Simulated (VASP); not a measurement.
# LaS (F-43m) in VASP: a series of runs

Runs on LaS. Level: PBEsol. Tasks: single point.

Everything below comes from runs of VASP 6.6.1. Logs are shortened: lines on timing, memory, paths and dates and some standing lists are left out, and cuts for length are marked.

### 1 The cell of the first run

Symmetry: F-43m, No. 216, cubic system. The conventional cell has a = 5.641 Å, b = 5.641 Å, c = 5.641 Å, α = 90.00°, β = 90.00°, γ = 90.00°. Within 3.2 Å of La (site symmetry -43m) lie 4 S at 2.44 Å. Within 3.2 Å of S (site symmetry -43m) lie 4 La at 2.44 Å.

### 2 Single point, PBEsol

INCAR

```
SYSTEM = LaS
ALGO     = Normal         ! electronic algorithm
EDIFF    = 1E-6           ! SCF threshold, eV
ENCUT    = 500            ! plane-wave cutoff, eV
GGA      = PS             ! functional
GGA_COMPAT= .FALSE.      
ISIF     = 2              ! what is computed and relaxed
ISMEAR   = -1             ! smearing method
LASPH    = .TRUE.         ! aspherical terms in the spheres
LCHARG   = .FALSE.        ! write CHGCAR
LMAXMIX  = 6              ! l up to which the mixer works
LREAL    = .FALSE.        ! projectors in reciprocal space
LWAVE    = .FALSE.        ! write WAVECAR
NBANDS   = 16             ! bands
NELM     = 200            ! most SCF steps
PREC     = Accurate       ! precision mode
SIGMA    = 0.05           ! smearing width, eV
```

KPOINTS

```
k-points
0
G
  7 7 7
  0 0 0
```

POSCAR

```
LaS
1.0
    0.0000000000      2.8205102134      2.8205102134
    2.8205102134      0.0000000000      2.8205102134
    2.8205102134      2.8205102134      0.0000000000
La S
1 1
Direct
    0.0000000000      0.0000000000      0.0000000000
    0.2500000000      0.2500000000      0.2500000000
```

Potentials or basis: VASP PAW PBE potentials, release 64 (La, S).

Started as:

```bash
> cat potpaw_PBE.64/La/POTCAR potpaw_PBE.64/S/POTCAR > POTCAR
> mpirun -np 1 vasp_std > vasp.out
```

OUTCAR:

```text
SYSTEM = LaS
   EDIFF = 1E-6
   ENCUT = 500
   GGA = PS
   ISIF = 2
   ISMEAR = -1
   LASPH = .TRUE.
   LREAL = .FALSE.
   NELM = 200
   PREC = Accurate

 ion  position               nearest neighbor table
   1  0.000  0.000  0.000-   2 2.44   2 2.44   2 2.44   2 2.44
   2  0.250  0.250  0.250-   1 2.44   1 2.44   1 2.44   1 2.44

  LATTYP: Found a face centered cubic cell.
 ALAT       =     5.6410204268

  Lattice vectors:

 A1 = (   0.0000000000,   2.8205102134,   2.8205102134)
 A2 = (   2.8205102134,   0.0000000000,   2.8205102134)
 A3 = (   2.8205102134,   2.8205102134,   0.0000000000)

Analysis of symmetry for initial positions (statically):
=====================================================================
 Subroutine PRICEL returns:
 Original cell was already a primitive cell.

 Routine SETGRP: Setting up the symmetry group for a
 face centered cubic supercell.

 Subroutine GETGRP returns: Found 24 space group operations
 (whereof 24 operations were pure point group operations)
 out of a pool of 48 trial point group operations.

The static configuration has the point symmetry T_d .

Analysis of symmetry for dynamics (positions and initial velocities):
=====================================================================
 Subroutine PRICEL returns:
 Original cell was already a primitive cell.

 Routine SETGRP: Setting up the symmetry group for a
 face centered cubic supercell.

 Subroutine GETGRP returns: Found 24 space group operations
 (whereof 24 operations were pure point group operations)
 out of a pool of 48 trial point group operations.

The dynamic configuration has the point symmetry T_d .

 Subroutine INISYM returns: Found 24 space group operations
 (whereof 24 operations are pure point group operations),
 and found     1 'primitive' translations

----------------------------------------------------------------------------------------

                                     Primitive cell

  volume of cell :      44.8759

  direct lattice vectors                    reciprocal lattice vectors
     0.000000000  2.820510213  2.820510213    -0.177272891  0.177272891  0.177272891
     2.820510213  0.000000000  2.820510213     0.177272891 -0.177272891  0.177272891
     2.820510213  2.820510213  0.000000000     0.177272891  0.177272891 -0.177272891

  length of vectors
     3.988803797  3.988803797  3.988803797     0.307045654  0.307045654  0.307045654

  position of ions in fractional coordinates (direct lattice)
     0.000000000  0.000000000  0.000000000
     0.250000000  0.250000000  0.250000000

  ion indices of the primitive-cell ions
   primitive index   ion index
                 1           1
                 2           2

----------------------------------------------------------------------------------------

 KPOINTS: k-points

Automatic generation of k-mesh.
 Grid dimensions read from file:
 generate k-points for:    7    7    7

 Generating k-lattice:

  Cartesian coordinates                     Fractional coordinates (reciprocal lattice)
    -0.025324699  0.025324699  0.025324699     0.142857143  0.000000000  0.000000000
     0.025324699 -0.025324699  0.025324699     0.000000000  0.142857143  0.000000000
     0.025324699  0.025324699 -0.025324699     0.000000000  0.000000000  0.142857143

  Length of vectors
     0.043863665  0.043863665  0.043863665

  Shift w.r.t. Gamma in fractional coordinates (k-lattice)
     0.000000000  0.000000000  0.000000000

 Subroutine IBZKPT returns following result:
 ===========================================

 Found     20 irreducible k-points:

 Following reciprocal coordinates:
            Coordinates               Weight
  0.000000  0.000000  0.000000      1.000000
  0.142857  0.000000  0.000000      8.000000
  0.285714  0.000000  0.000000      8.000000
  0.428571  0.000000  0.000000      8.000000
  0.142857  0.142857  0.000000      6.000000
  0.285714  0.142857  0.000000     24.000000
[... 12 lines left out ...]
 -0.428571  0.428571  0.142857     24.000000
 -0.285714  0.428571  0.142857     24.000000
   k-points           NKPTS =     20   k-points in BZ     NKDIM =     20   number of bands    NBANDS=     16
   number of dos      NEDOS =    301   number of ions     NIONS =      2
   total plane-waves  NPLWV =  27000
   dimension x,y,z NGX =    30 NGY =   30 NGZ =   30
   dimension x,y,z NGXF=    60 NGYF=   60 NGZF=   60
   ions per type =               1   1
   NGX,Y,Z   is equivalent  to a cutoff of  12.50, 12.50, 12.50 a.u.
   NGXF,Y,Z  is equivalent  to a cutoff of  25.01, 25.01, 25.01 a.u.
 SYSTEM =  LaS
   PREC   = accura    normal or accurate (medium, high low for compatibility)
   ISTART =      0    job   : 0-new  1-cont  2-samecut
   ICHARG =      2    charge: 1-file 2-atom 10-const
   ISPIN  =      1    spin polarized calculation?
   LNONCOLLINEAR =      F non collinear calculations
   LSORBIT =      F    spin-orbit coupling
   LASPH  =      T    aspherical Exc in radial PAW
   ENCUT  =  500.0 eV  36.75 Ry    6.06 a.u.   7.27  7.27  7.27*2*pi/ulx,y,z
   NELM   =    200;   NELMIN=  2; NELMDL= -5     # of ELM steps
   EDIFF  = 0.1E-05   stopping-criterion for ELM
   LREAL  =      F    real-space projection
   EDIFFG = 0.1E-04   stopping-criterion for IOM
   NSW    =      0    number of steps for IOM
   IBRION =     -1    ionic relax: 0-MD 1-quasi-New 2-CG
   NFREE  =      0    steps in history (QN), initial steepest desc. (CG)
   ISIF   =      2    stress and relaxation
   ISYM   =      2    0-nonsym 1-usesym 2-fastsym
   POTIM  = 0.5000    time-step for ionic-motion
   TEBEG  =    0.0;   TEEND  =   0.0 temperature during run
   PSTRESS=    0.0 pullay stress
   NELECT =      17.0000    total number of electrons
   NUPDOWN=      -1.0000    fix difference up-down
   EMIN   =  10.00;   EMAX   =-10.00  energy-range for DOS
   EFERMI =   0.00;   METHOD = LEGACY
   ISMEAR =    -1;   SIGMA  =   0.05  broadening in eV -4-tet -1-fermi 0-gaus
   EFERMI_NEDOS =   21; number of points for ismear=-14 and -15
   IALGO  =     38    algorithm
   IMIX   =      4    mixing-type and parameters
     AMIX     =   0.40;   BMIX     =  1.00
     AMIX_MAG =   1.60;   BMIX_MAG =  1.00
  volume/ion in A,a.u.               =      22.44       151.42
  Fermi-wavevector in a.u.,A,eV,Ry     =   1.184550  2.238475 19.091139  1.403159
  Thomas-Fermi vector in A             =   2.320762
   LORBIT       =      0    0 simple, 1 ext, 2 COOP (PROOUT), +10 PAW based schemes
   GGA     = PS    functional components
   LHFCALC =     F    Hartree Fock is set to
   AEXX    =    0.0000 exact exchange contribution
   IVDW    =     0    specifies the selected vdW correction
   LEPSILON=     F    determine dielectric tensor
   LRPA    =     F    only Hartree local field effects (RPA)
 non-spin polarized calculation
  energy-cutoff  :      500.00
  volume of cell :       44.88
 maximum number of plane-waves:      1154
 NGX is ok and might be reduce to    30
   NGX = 15   NGY = 15   NGZ = 15

 number of electron      16.9999999 magnetization

 Free energy of the ion-electron system (eV)
  ---------------------------------------------------
  ext. energy  EPLUGINS =         0.00000000
  ---------------------------------------------------
  free energy    TOTEN  =       -10.72265360 eV

  energy without entropy =      -10.70072779  energy(sigma->0) =      -10.71169070

 E-fermi :   9.6956     XC(G=0): -10.4923

 val. band max:        9.6632984966   @ k =  -0.4286   0.2857   0.1429
 cond. band min:       9.7116787575   @ k =   0.4286   0.2857   0.1429
 fundamental gap:      0.0483802609
 Fermi energy:         9.6955528464

 k-point     1 :       0.0000    0.0000    0.0000
  band No.  band energies     occupation
      1     -22.7231      2.00000
      2      -6.4162      2.00000
      3      -6.4162      2.00000
      4      -6.4162      2.00000
      5      -4.3140      2.00000
      6       4.1362      2.00000
[... 8 lines left out ...]
     15      12.9509      0.00000
     16      12.9509      0.00000

 k-point     2 :       0.1429    0.0000    0.0000
  band No.  band energies     occupation
      1     -22.6888      2.00000
      2      -7.1488      2.00000
      3      -6.4630      2.00000
      4      -6.4630      2.00000
      5      -3.6348      2.00000
      6       4.2198      2.00000
[... 8 lines left out ...]
     15      12.9550      0.00000
     16      12.9972      0.00000

 k-point     3 :       0.2857    0.0000    0.0000
  band No.  band energies     occupation
      1     -22.6101      2.00000
      2      -8.1627      2.00000
      3      -6.5645      2.00000
      4      -6.5645      2.00000
      5      -2.8402      2.00000
      6       4.6646      2.00000
[... 8 lines left out ...]
     15      12.9642      0.00000
     16      13.1232      0.00000

 k-point     4 :       0.4286    0.0000    0.0000
  band No.  band energies     occupation
      1     -22.5453      2.00000
      2      -8.7623      2.00000
      3      -6.6426      2.00000
      4      -6.6426      2.00000
      5      -2.5098      2.00000
      6       4.9012      2.00000
[... 8 lines left out ...]
     15      12.9716      0.00000
     16      13.2050      0.00000
[... 248 lines left out ...]
 k-point    18 :      -0.4286    0.2857    0.1429
  band No.  band energies     occupation
      1     -22.5045      2.00000
      2      -8.7942      2.00000
      3      -7.1568      2.00000
      4      -6.8156      2.00000
      5      -1.8158      2.00000
      6       4.7428      2.00000
[... 8 lines left out ...]
     15      13.0063      0.00000
     16      13.0753      0.00000

 k-point    19 :      -0.4286    0.4286    0.1429
  band No.  band energies     occupation
      1     -22.4831      2.00000
      2      -8.8980      2.00000
      3      -7.1397      2.00000
      4      -6.9822      2.00000
      5      -1.6526      2.00000
      6       4.1355      2.00000
[... 8 lines left out ...]
     15      13.0007      0.00000
     16      13.0535      0.00000

 k-point    20 :      -0.2857    0.4286    0.1429
  band No.  band energies     occupation
      1     -22.4775      2.00000
      2      -8.8895      2.00000
      3      -7.2797      2.00000
      4      -6.9600      2.00000
      5      -1.5336      2.00000
      6       4.7717      2.00000
[... 8 lines left out ...]
     15      13.0143      0.00000
     16      13.1012      0.00000

------------------------ aborting loop because EDIFF is reached ----------------------------------------

  FORCE on cell =-STRESS in cart. coord.  units (eV):
  Direction    XX          YY          ZZ          XY          YZ          ZX
  --------------------------------------------------------------------------------------
  -------------------------------------------------------------------------------------
  Total       12.5917054     12.5917054     12.5917054      0.0000000     -0.0000000      0.0000000
  in kB      449.5542539    449.5542539    449.5542539      0.0000000     -0.0000000      0.0000000
  external PRESSURE =     449.5542539 kB  Pullay stress =       0.0000000 kB

 VOLUME and BASIS-vectors are now :
 -----------------------------------------------------------------------------
  energy-cutoff  :      500.00
  volume of cell :       44.88
      direct lattice vectors                 reciprocal lattice vectors
     0.000000000  2.820510213  2.820510213    -0.177272891  0.177272891  0.177272891
     2.820510213  0.000000000  2.820510213     0.177272891 -0.177272891  0.177272891
     2.820510213  2.820510213  0.000000000     0.177272891  0.177272891 -0.177272891

 POSITION                                       TOTAL-FORCE (eV/Angst)
 -----------------------------------------------------------------------------------
      0.00000      0.00000      0.00000         0.000000      0.000000      0.000000
      1.41026      1.41026      1.41026        -0.000000     -0.000000     -0.000000
 -----------------------------------------------------------------------------------
    total drift:                                0.000000      0.000000      0.000000

  FREE ENERGIE OF THE ION-ELECTRON SYSTEM (eV)
  ---------------------------------------------------
  free  energy   TOTEN  =       -10.7226536015 eV

  energy  without entropy=      -10.7007277893  energy(sigma->0) =      -10.71169070
```

It took 11 s on 1 thread of Intel Xeon 6975P-C (Granite Rapids), shared host; peak memory 0.18 GiB.

What came out:

```
Free energy            : -10.7227 eV
Pressure               : 45.0 GPa
Band gap on the k mesh : zero (an odd number of electrons rules out a gap without spin polarisation)
```

Levels at points of the mesh, in eV from the Fermi level:
```
           k point  band 4  band 5  band 6  band 7  band 8  band 9  band 10  band 11  band 12  band 13
(0.00, 0.00, 0.00)  -16.11  -14.01   -5.56   -5.56   -5.56   -0.22     1.67     1.67     2.48     2.48
```

Caveat: the cell stands under pressure; the PAW data sets were made with another functional, which shifts forces and pressure a little; spin-orbit coupling is left out, which moves the levels of the heavy elements.

### 3 Single point, PBEsol

This run uses another cell than the first one, of 24.48 Å³/atom.

INCAR

```
PREC     = Accurate       # precision mode
ENCUT    = 500            # plane-wave cutoff, eV
EDIFF    = 1E-6           # SCF threshold, eV
ISMEAR   = -1             # smearing method
SIGMA    = 0.05           # smearing width, eV
LREAL    = F              # projectors in reciprocal space
LASPH    = T              # aspherical terms in the spheres
NELM     = 200            # most SCF steps
ALGO     = Normal         # electronic algorithm
ISIF     = 2              # what is computed and relaxed
LWAVE    = F              # write WAVECAR
LCHARG   = T              # write CHGCAR
GGA      = PS             # functional
LELF     = T              # ELF
LVHAR    = T            
NBANDS   = 16             # bands
GGA_COMPAT= F            
LMAXMIX  = 6              # l up to which the mixer works
```

KPOINTS

```
regular mesh
0
Gamma
  7 7 7
```

POSCAR

```
LaS
1.0
    0.0000000000      2.9037409837      2.9037409837
    2.9037409837      0.0000000000      2.9037409837
    2.9037409837      2.9037409837      0.0000000000
La S
1 1
Direct
    0.0000000000      0.0000000000      0.0000000000
    0.2500000000      0.2500000000      0.2500000000
```

Potentials or basis: VASP PAW PBE potentials, release 64 (La, S).

Started as:

```bash
> cat potpaw_PBE.64/La/POTCAR potpaw_PBE.64/S/POTCAR > POTCAR
> mpirun -np 1 vasp_std > vasp.out
```

OUTCAR:

```text
PREC = Accurate
   ENCUT = 500
   EDIFF = 1E-6
   ISMEAR = -1
   LREAL = F
   LASPH = T
   NELM = 200
   ISIF = 2
   GGA = PS

 ion  position               nearest neighbor table
   1  0.000  0.000  0.000-   2 2.51   2 2.51   2 2.51   2 2.51
   2  0.250  0.250  0.250-   1 2.51   1 2.51   1 2.51   1 2.51

  LATTYP: Found a face centered cubic cell.
 ALAT       =     5.8074819674

  Lattice vectors:

[... 557 lines left out ...]
     15      11.7037      0.00000
     16      11.7933      0.00000

------------------------ aborting loop because EDIFF is reached ----------------------------------------

  FORCE on cell =-STRESS in cart. coord.  units (eV):
  Direction    XX          YY          ZZ          XY          YZ          ZX
  --------------------------------------------------------------------------------------
  -------------------------------------------------------------------------------------
  Total        9.1471281      9.1471281      9.1471281      0.0000000      0.0000000     -0.0000000
  in kB      299.2896678    299.2896678    299.2896678      0.0000000      0.0000000     -0.0000000
  external PRESSURE =     299.2896678 kB  Pullay stress =       0.0000000 kB

 VOLUME and BASIS-vectors are now :
 -----------------------------------------------------------------------------
  energy-cutoff  :      500.00
  volume of cell :       48.97
      direct lattice vectors                 reciprocal lattice vectors
     0.000000000  2.903740984  2.903740984    -0.172191667  0.172191667  0.172191667
     2.903740984  0.000000000  2.903740984     0.172191667 -0.172191667  0.172191667
     2.903740984  2.903740984  0.000000000     0.172191667  0.172191667 -0.172191667

 POSITION                                       TOTAL-FORCE (eV/Angst)
 -----------------------------------------------------------------------------------
      0.00000      0.00000      0.00000        -0.000000      0.000000     -0.000000
      1.45187      1.45187      1.45187         0.000000     -0.000000      0.000000
 -----------------------------------------------------------------------------------
    total drift:                                0.000000      0.000000      0.000000

  FREE ENERGIE OF THE ION-ELECTRON SYSTEM (eV)
  ---------------------------------------------------
  free  energy   TOTEN  =       -11.6702570988 eV

  energy  without entropy=      -11.6530083984  energy(sigma->0) =      -11.66163275
```

OSZICAR:

```text
N       E                     dE             d eps       ncg     rms          rms(c)
DAV:   1     0.142405678365E+03    0.14241E+03   -0.60055E+03   664   0.136E+03
DAV:   2     0.786870185868E+01   -0.13454E+03   -0.11682E+03   760   0.215E+02
DAV:   3    -0.112702942898E+02   -0.19139E+02   -0.18488E+02   936   0.104E+02
DAV:   4    -0.121955146884E+02   -0.92522E+00   -0.90124E+00  1120   0.201E+01
DAV:   5    -0.122326275569E+02   -0.37113E-01   -0.37098E-01   896   0.354E+00    0.884E+00
DAV:   6    -0.117365168525E+02    0.49611E+00   -0.97110E-01   904   0.456E+00    0.546E+00
DAV:   7    -0.116737238359E+02    0.62793E-01   -0.35216E-01  1104   0.355E+00    0.275E+00
DAV:   8    -0.116714353603E+02    0.22885E-02   -0.70338E-02  1128   0.205E+00    0.328E-01
DAV:   9    -0.116699807779E+02    0.14546E-02   -0.81429E-03  1032   0.793E-01    0.123E-01
DAV:  10    -0.116701123933E+02   -0.13162E-03   -0.15070E-03  1088   0.381E-01    0.523E-02
DAV:  11    -0.116701977286E+02   -0.85335E-04   -0.26319E-04  1024   0.127E-01    0.377E-02
DAV:  12    -0.116702404215E+02   -0.42693E-04   -0.19952E-04  1064   0.807E-02    0.163E-02
DAV:  13    -0.116702505659E+02   -0.10144E-04   -0.36126E-05  1064   0.391E-02    0.111E-02
DAV:  14    -0.116702564957E+02   -0.59298E-05   -0.52501E-05   952   0.410E-02    0.349E-03
DAV:  15    -0.116702570988E+02   -0.60303E-06   -0.89957E-06   888   0.199E-02
   1 F= -.11670257E+02 E0= -.11661633E+02  d E =-.172487E-01
```

Run time: 11 s. Hardware: 1 thread of Intel Xeon 6975P-C (Granite Rapids), shared host; peak memory 0.18 GiB.

Results:

```
Free energy            : -11.6703 eV
Pressure               : 29.9 GPa
Band gap on the k mesh : zero (an odd number of electrons rules out a gap without spin polarisation)
```

Levels at points of the mesh, in eV from the Fermi level:
| k point | band 6 | band 7 | band 8 | band 9 | band 10 | band 11 |
| --- | --- | --- | --- | --- | --- | --- |
| (0.00, 0.00, 0.00) | -5.34 | -5.34 | -5.34 | -0.30 | 1.61 | 1.61 |

Caveat: the cell stands under pressure; the PAW data sets were made with another functional, which shifts forces and pressure a little; spin-orbit coupling is left out, which moves the levels of the heavy elements.
